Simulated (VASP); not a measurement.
Calculation: LDA (Ceperley-Alder, Perdew-Zunger), VASP's LDA PAW potentials (set 64) (plane waves; VASP).

The input files of a VASP run:

KPOINTS:
```
Regular mesh
0
Gamma
 9 9 8
```

INCAR:
```
ENCUT = 620   ! plane-wave cut-off (eV)
NELM = 100   ! most electronic steps
PREC = Accurate
LMAXMIX = 4   ! l cut-off of mixed one-centre charges
LWAVE = F
LREAL = F
LCHARG = F
EDIFF = 1E-6   ! SCF stop (eV)
IBRION = 2   ! conjugate gradients
ISMEAR = 0
SIGMA = 0.05   ! width (eV)
SYSTEM = SnO
NSW = 40
ISIF = 4
EDIFFG = -0.005
ALGO = Normal   ! blocked Davidson
LASPH = T   ! aspherical one-centre terms
```

File POSCAR:
```
SnO
1
    3.7700667854     0.0000000000     0.0000000000
    0.0000000000     3.7700667854     0.0000000000
    0.0000000000     0.0000000000     4.6399606626
Sn O
2 2
Direct
  0.5000000000   0.0000000000   0.7524157756
  0.0000000000   0.5000000000   0.2475842244
  0.5000000000   0.5000000000   0.0000000000
  0.0000000000   0.0000000000   0.0000000000
```

POTCAR, in this order: Sn_d O (LDA.64 set). Program: vasp_std.

The resulting files:

File OUTCAR:
```
 ion  position               nearest neighbor table
   1  0.500  0.000  0.752-   3 2.21   4 2.21   3 2.21   4 2.21   2 3.52   2 3.52   2 3.52   2 3.52
                             2 3.55   2 3.55   2 3.55   2 3.55
   2  0.000  0.500  0.248-   3 2.21   4 2.21   4 2.21   3 2.21   1 3.52   1 3.52   1 3.52   1 3.52
                             1 3.55   1 3.55   1 3.55   1 3.55
   3  0.500  0.500  0.000-   1 2.21   2 2.21   1 2.21   2 2.21
   4  0.000  0.000  0.000-   1 2.21   2 2.21   2 2.21   1 2.21
  LATTYP: Found a simple tetragonal cell.
 ALAT       =     3.7700667854
 C/A-ratio  =     1.2307369940
 Subroutine PRICEL returns:
 Original cell was already a primitive cell.
 Subroutine GETGRP returns: Found 16 space group operations
The static configuration has the point symmetry D_2d.
 The point group associated with its full space group is D_4h.
The dynamic configuration has the point symmetry D_2d.
 Subroutine INISYM returns: Found 16 space group operations
 Subroutine IBZKPT returns following result:
 Found     75 irreducible k-points:

 Following reciprocal coordinates:
            Coordinates               Weight
  0.000000  0.000000  0.000000      1.000000
  0.111111  0.000000  0.000000      4.000000
  0.222222  0.000000  0.000000      4.000000
  0.333333  0.000000  0.000000      4.000000
  0.444444  0.000000  0.000000      4.000000
  0.111111  0.111111  0.000000      4.000000
  0.222222  0.111111  0.000000      8.000000
  0.333333  0.111111  0.000000      8.000000
  0.444444  0.111111  0.000000      8.000000
  0.222222  0.222222  0.000000      4.000000
  0.333333  0.222222  0.000000      8.000000
  0.444444  0.222222  0.000000      8.000000
  0.333333  0.333333  0.000000      4.000000
  0.444444  0.333333  0.000000      8.000000
  0.444444  0.444444  0.000000      4.000000
  0.000000  0.000000  0.125000      2.000000
  0.111111  0.000000  0.125000      8.000000
  0.222222  0.000000  0.125000      8.000000
...
```

OSZICAR:
```
       N       E                     dE             d eps       ncg     rms          rms(c)
DAV:   1     0.424795132245E+03    0.42480E+03   -0.22784E+04  3632   0.288E+03
DAV:   2     0.295709859234E+02   -0.39522E+03   -0.38753E+03  3872   0.629E+02
DAV:   3    -0.269431763990E+02   -0.56514E+02   -0.55942E+02  4272   0.202E+02
DAV:   4    -0.292077497742E+02   -0.22646E+01   -0.22616E+01  4104   0.444E+01
DAV:   5    -0.292700850725E+02   -0.62335E-01   -0.62324E-01  4688   0.758E+00    0.114E+01
DAV:   6    -0.258317582215E+02    0.34383E+01   -0.22857E+01  6104   0.524E+01    0.481E+00
DAV:   7    -0.257890387482E+02    0.42719E-01   -0.21402E+00  4144   0.992E+00    0.250E+00
DAV:   8    -0.257628772480E+02    0.26162E-01   -0.57689E-01  5488   0.558E+00    0.102E+00
DAV:   9    -0.257378777563E+02    0.24999E-01   -0.16060E-01  5584   0.410E+00    0.232E-01
DAV:  10    -0.257393519046E+02   -0.14741E-02   -0.17073E-02  5216   0.118E+00    0.181E-01
DAV:  11    -0.257385567441E+02    0.79516E-03   -0.43071E-03  5656   0.673E-01    0.238E-02
DAV:  12    -0.257386112533E+02   -0.54509E-04   -0.58065E-04  3808   0.149E-01    0.337E-02
DAV:  13    -0.257386016659E+02    0.95873E-05   -0.52124E-05  5504   0.914E-02    0.530E-03
DAV:  14    -0.257386018753E+02   -0.20938E-06   -0.38731E-06  3848   0.175E-02
   1 F= -.25738602E+02 E0= -.25738393E+02  d E =-.257386E+02
       N       E                     dE             d eps       ncg     rms          rms(c)
DAV:   1    -0.257386442664E+02   -0.42600E-04   -0.16181E-03  4104   0.340E-01    0.343E-02
DAV:   2    -0.257386262487E+02    0.18018E-04   -0.62872E-05  5176   0.125E-01    0.211E-02
DAV:   3    -0.257386144472E+02    0.11801E-04   -0.14436E-05  4792   0.636E-02    0.256E-03
DAV:   4    -0.257386146584E+02   -0.21114E-06   -0.36840E-06  3440   0.172E-02
   2 F= -.25738615E+02 E0= -.25738407E+02  d E =-.127831E-04
       N       E                     dE             d eps       ncg     rms          rms(c)
DAV:   1    -0.257388926329E+02   -0.27819E-03   -0.14395E-02  4040   0.102E+00    0.103E-01
DAV:   2    -0.257387259508E+02    0.16668E-03   -0.58234E-04  5136   0.381E-01    0.633E-02
DAV:   3    -0.257386229257E+02    0.10303E-03   -0.10735E-04  5184   0.174E-01    0.119E-02
DAV:   4    -0.257386223099E+02    0.61583E-06   -0.26683E-05  5304   0.431E-02    0.430E-03
DAV:   5    -0.257386222128E+02    0.97133E-07   -0.25423E-06  3016   0.145E-02
   3 F= -.25738622E+02 E0= -.25738416E+02  d E =-.203375E-04
```

File OUTCAR:
```
------------------------ aborting loop because EDIFF is reached ----------------------------------------
  FORCE on cell =-STRESS in cart. coord.  units (eV):
  Direction    XX          YY          ZZ          XY          YZ          ZX
  --------------------------------------------------------------------------------------
  Total       -0.0397913     -0.0397913     -0.0526226      0.0000000      0.0000000      0.0000000
  in kB       -0.9666886     -0.9666886     -1.2784106      0.0000000      0.0000000      0.0000000
  external PRESSURE =      -1.0705959 kB  Pullay stress =       0.0000000 kB
  volume of cell :       65.95
      direct lattice vectors                 reciprocal lattice vectors
     3.767591832  0.000000000  0.000000000     0.265421533  0.000000000  0.000000000
     0.000000000  3.767591832  0.000000000     0.000000000  0.265421533  0.000000000
     0.000000000 -0.000000000  4.646058701     0.000000000  0.000000000  0.215236196
 POSITION                                       TOTAL-FORCE (eV/Angst)
 -----------------------------------------------------------------------------------
      1.88380     -0.00000      3.49602         0.000000     -0.000000      0.004650
      0.00000      1.88380      1.15004        -0.000000      0.000000     -0.004650
      1.88380      1.88380      0.00000         0.000000      0.000000      0.000000
      0.00000      0.00000      0.00000        -0.000000     -0.000000      0.000000
 -----------------------------------------------------------------------------------
    total drift:                                0.000000     -0.000000      0.000000
  FREE ENERGIE OF THE ION-ELECTRON SYSTEM (eV)
  ---------------------------------------------------
  free  energy   TOTEN  =       -25.7386222128 eV

  energy  without entropy=      -25.7382105347  energy(sigma->0) =      -25.73841637

 reached required accuracy - stopping structural energy minimisation
```
(Selected blocks of OUTCAR.)

**CONTCAR**
```
SnO
   1.00000000000000
     3.7675918315993240    0.0000000000000000    0.0000000000000000
     0.0000000000000000    3.7675918315993240    0.0000000000000000
     0.0000000000000000   -0.0000000000000000    4.6460587011574610
  Sn              O
     2     2
Direct
     0.5000000000000000    0.0000000000000000    0.7524704552407157
     0.0000000000000000    0.5000000000000000    0.2475295447592844
     0.5000000000000000    0.5000000000000000    0.0000000000000000
     0.0000000000000000    0.0000000000000000    0.0000000000000000
```

The compound is SnO in the litharge structure. This run relaxes it. Symmetry was kept, so distortions that lower it aren't found.
